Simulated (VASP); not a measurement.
```
CELL_PARAMETERS angstrom
      0.00000     3.10000     3.10000
      3.10000     0.00000     3.10000
      3.10000     3.10000     0.00000
ATOMIC_POSITIONS crystal
  Ba 0.98871 0.01129 0.02742
  F  0.25000 0.25000 0.25000
  F  0.75000 0.75000 0.75000
```

Computed with PBE GGA, VASP's PBE PAW potentials (set 64) (plane waves; VASP). Run with 520 eV cut-off, 5×5×5 Γ-centred mesh, Gaussian smearing of 0.050 eV, potentials Ba_sv F.

**Question.** The ions are relaxed. Predict the relaxed structure.

**Answer.** 
```
CELL_PARAMETERS angstrom
      0.00000     3.10000     3.10000
      3.10000     0.00000     3.10000
      3.10000     3.10000     0.00000
ATOMIC_POSITIONS crystal
  Ba 0.99639 0.00361 0.00902
  F  0.24618 0.25386 0.25918
  F  0.74614 0.75382 0.75922
```
Space group Fm-3m (225), at a tolerance of 0.03 Å.

**Question.** How much energy does the relaxation gain?

**Answer.** The energy (σ→0) changes by -11.2 meV/atom, in 6 ionic steps.

The compound is BaF2 in the fluorite structure. In the starting cell atoms are displaced from their ideal sites. This run relaxes the ions in a fixed cell. Symmetry was kept, so distortions that lower it aren't found.
